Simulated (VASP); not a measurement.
**Band edges against the vacuum: GaAs(110)**

Aim: ionisation energy and electron affinity of GaAs(110), from a slab and a bulk run lined up through core potentials.

Calculated with VASP 6.6.1; PBE; plane waves and PAW (Ga, As).

## 1. Set-up

The structure is cubic, space group F-43m (No. 216). Conventional cell: a = 5.761 Å, b = 5.761 Å, c = 5.761 Å, α = 90.00°, β = 90.00°, γ = 90.00°. Nearest to Ga lie 4 As at 2.49 Å. Nearest to As lie 4 Ga at 2.49 Å. Farther neighbours are not listed.

## 2. Relax the host again, on a new basis

The volume changed by more than 5 %, so the plane waves of the start no longer fit; a second relaxation removes that error.

Input file INCAR:

```
SYSTEM = GaAs
PREC = Accurate
ENCUT = 350
EDIFF = 1E-06
NELM = 120
ISMEAR = 0
SIGMA = 0.03
LREAL = .FALSE.
ALGO = Normal
GGA = PE
NBANDS = 10
LORBIT = 11
LWAVE = .FALSE.
LCHARG = .FALSE.
KPAR = 4
IBRION = 2
NSW = 30
ISIF = 3
EDIFFG = -0.02
POTIM = 0.4
```

Input file POSCAR:

```
GaAs
1.0
    0.0000000000      2.8803663672      2.8803663672
    2.8803663672      0.0000000000      2.8803663672
    2.8803663672      2.8803663672      0.0000000000
Ga As
1 1
Direct
    0.0000000000      0.0000000000      0.0000000000
    0.2500000000      0.2500000000      0.2500000000
```

Input file KPOINTS:

```
Automatic mesh
0
Gamma
6 6 6
0 0 0
```

PAW data sets: Ga and As (PBE family, release 64).

Started as:

```
$ mpirun -np 4 vasp_std
```

Log:

```text
[banner, memory and clock lines left out]
running    4 mpi-ranks, on    1 nodes
 distrk:  each k-point on    1 cores,    4 groups
 distr:  one band on    1 cores,    1 groups

 POSCAR found type information on POSCAR GaAs
 POSCAR found :  2 types and       2 ions
 LDA part: xc-table for (Slater+PW92), standard interpolation
 POSCAR, INCAR and KPOINTS ok, starting setup
 FFT: planning ... GRIDC
 FFT: planning ... GRID_SOFT
 FFT: planning ... GRID
 WAVECAR not read
 entering main loop
       N       E                     dE             d eps       ncg     rms          rms(c)
DAV:   1     0.116464284443E+02    0.11646E+02   -0.26535E+03   320   0.490E+02
DAV:   2    -0.771264067022E+01   -0.19359E+02   -0.18715E+02   462   0.796E+01
DAV:   3    -0.842182383759E+01   -0.70918E+00   -0.70790E+00   368   0.156E+01
DAV:   4    -0.842569222275E+01   -0.38684E-02   -0.38681E-02   394   0.128E+00
DAV:   5    -0.842570247483E+01   -0.10252E-04   -0.10252E-04   368   0.657E-02    0.359E+00
DAV:   6    -0.828950356465E+01    0.13620E+00   -0.24714E-01   344   0.192E+00    0.210E+00
DAV:   7    -0.826150496145E+01    0.27999E-01   -0.12128E-01   366   0.154E+00    0.586E-01
DAV:   8    -0.826130323088E+01    0.20173E-03   -0.10737E-02   358   0.508E-01    0.941E-02
DAV:   9    -0.826156619625E+01   -0.26297E-03   -0.59956E-04   372   0.145E-01    0.524E-02
DAV:  10    -0.826166778390E+01   -0.10159E-03   -0.14625E-04   350   0.718E-02    0.984E-03
DAV:  11    -0.826167232018E+01   -0.45363E-05   -0.11689E-05   392   0.165E-02    0.682E-03
DAV:  12    -0.826167272934E+01   -0.40916E-06   -0.19468E-06   340   0.714E-03
   1 F= -.82616727E+01 E0= -.82616725E+01  d E =-.826167E+01
 curvature:   0.00 expect dE= 0.000E+00 dE for cont linesearch  0.000E+00
 trial: gam= 0.00000 g(F)=  0.132E-46 g(S)=  0.234E-06 ort = 0.000E+00 (trialstep = 0.100E+01)
 search vector abs. value=  0.234E-06
 reached required accuracy - stopping structural energy minimisation
```

Elapsed: 2 s, on 4 MPI ranks of Intel Xeon 6975P-C (Granite Rapids), shared host; peak memory 0.57 GiB.

The logs omit lines about the potential files and the build; timing stands in the text.

OUTCAR, selected parts (step 2):

```text
ion  position               nearest neighbor table
   1  0.000  0.000  0.000-   2 2.49   2 2.49   2 2.49   2 2.49
   2  0.250  0.250  0.250-   1 2.49   1 2.49   1 2.49   1 2.49

  LATTYP: Found a face centered cubic cell.
 ALAT       =     5.7607327344

 Subroutine GETGRP returns: Found 24 space group operations
 (whereof 24 operations were pure point group operations)

The static configuration has the point symmetry T_d .

 Found     16 irreducible k-points:

   k-points           NKPTS =     16   k-points in BZ     NKDIM =     16   number of bands    NBANDS=     10

   dimension x,y,z NGX =    28 NGY =   28 NGZ =   28
   dimension x,y,z NGXF=    56 NGYF=   56 NGZF=   56

   ENCUT  =  350.0 eV  25.72 Ry    5.07 a.u.   6.21  6.21  6.21*2*pi/ulx,y,z

   NELECT =       8.0000    total number of electrons

 k-points in reciprocal lattice and weights: Automatic mesh
   0.00000000  0.00000000  0.00000000       0.005
   0.16666667  0.00000000  0.00000000       0.037
   0.33333333  0.00000000  0.00000000       0.037
   0.50000000  0.00000000  0.00000000       0.019
   0.16666667  0.16666667  0.00000000       0.028
   0.33333333  0.16666667  0.00000000       0.111
   0.50000000  0.16666667  0.00000000       0.111
  -0.33333333  0.16666667  0.00000000       0.111
  -0.16666667  0.16666667  0.00000000       0.056
[...]
-0.33333333  0.33333333  0.16666667       0.111
  -0.33333333  0.50000000  0.16666667       0.056

 average (electrostatic) potential at core
       1 -15.0670       2 -51.8624

 E-fermi :   2.3865

 k-point     1 :       0.0000    0.0000    0.0000
  band No.  band energies     occupation
      1     -10.0089      2.00000
      2       2.3065      1.99984
      3       2.3065      1.99984
      4       2.3065      1.99984
      5       2.4604      0.00049
      6       6.0434      0.00000
      7       6.0434      0.00000
      8       6.0434      0.00000
      9       9.7451      0.00000
    ...

 k-point     2 :       0.1667    0.0000    0.0000
  band No.  band energies     occupation
      1      -9.7342      2.00000
      2      -0.3891      2.00000
      3       1.9589      2.00000
      4       1.9589      2.00000
      5       3.7457      0.00000
      6       6.5547      0.00000
      7       6.5547      0.00000
      8       6.8446      0.00000
      9      11.0704      0.00000
    ...

 k-point     3 :       0.3333    0.0000    0.0000
  band No.  band energies     occupation
      1      -9.0254      2.00000
      2      -2.8737      2.00000
      3       1.4532      2.00000
      4       1.4532      2.00000
      5       3.3925      0.00000
      6       6.9761      0.00000
      7       6.9761      0.00000
      8       9.2941      0.00000
      9      10.9499      0.00000
    ...

  Total        0.0020089      0.0020089      0.0020089      0.0000000     -0.0000000      0.0000000
  in kB        0.0673434      0.0673434      0.0673434      0.0000000     -0.0000000      0.0000000
  external PRESSURE =       0.0673434 kB  Pullay stress =       0.0000000 kB

  energy-cutoff  :      350.00
  volume of cell :       47.79
      direct lattice vectors                 reciprocal lattice vectors
     0.000000000  2.880366367  2.880366367    -0.173589029  0.173589029  0.173589029
     2.880366367  0.000000000  2.880366367     0.173589029 -0.173589029  0.173589029
     2.880366367  2.880366367  0.000000000     0.173589029  0.173589029 -0.173589029

 POSITION                                       TOTAL-FORCE (eV/Angst)
 -----------------------------------------------------------------------------------
      0.00000      0.00000      0.00000        -0.000000     -0.000000     -0.000000
      1.44018      1.44018      1.44018         0.000000      0.000000      0.000000
 -----------------------------------------------------------------------------------
    total drift:                                0.000000      0.000000      0.000000

  FREE ENERGIE OF THE ION-ELECTRON SYSTEM (eV)
  ---------------------------------------------------
  free  energy   TOTEN  =        -8.2616727293 eV

  energy  without entropy=       -8.2616723549  energy(sigma->0) =       -8.26167254

 reached required accuracy - stopping structural energy minimisation

 total charge
# of ion       s       p       d       tot
------------------------------------------
    1        1.080   1.123   0.123   2.327
    2        1.213   1.568   0.025   2.805
--------------------------------------------------
tot          2.293   2.691   0.148   5.132

[... 3 further parts left out ...]
```

CONTCAR:

```
GaAs
   1.00000000000000
     0.0000000000000000    2.8803663672000002    2.8803663672000002
     2.8803663672000002    0.0000000000000000    2.8803663672000002
     2.8803663672000002    2.8803663672000002    0.0000000000000000
  Ga              As
     1     1
Direct
     0.0000000000000000    0.0000000000000000    0.0000000000000000
     0.2500000000000000    0.2500000000000000    0.2500000000000000
```

The data set Ga keeps the semicore shell frozen, which is cheaper and a little less accurate. The run keeps the 24 symmetry operations of its start, so it cannot find a distortion of lower symmetry.

Little changed from the start: no atom moved by 0.005 Å and no cell edge by 0.1 %.

Numbers from this step:

```
electronic cycles   : 12
electrons           : 8
free energy (TOTEN) : -8.262 eV
Fermi energy        : 2.386 eV
```

The start already met the threshold, so nothing moved.

(Part 1 of 3 ends here.)

[Lines on the potential files, build, host, timing and source positions are cut from VASP's logs without a mark.]

[Logs are printed without paths, hosts, clocks, repeated set-up lines and the standing remarks that a program may print on its own settings, such as how far it seeks lower states.]

[Hosts, paths, dates, database ids (printed as entryN), source tags and the programs' standing remarks are cut or masked in the printed files.]

[Runs that stopped without an error message from VASP are left out.]

[In band tables of VASP the shares of atoms and orbitals are scaled to a sum of 1 inside the atoms' spheres.]
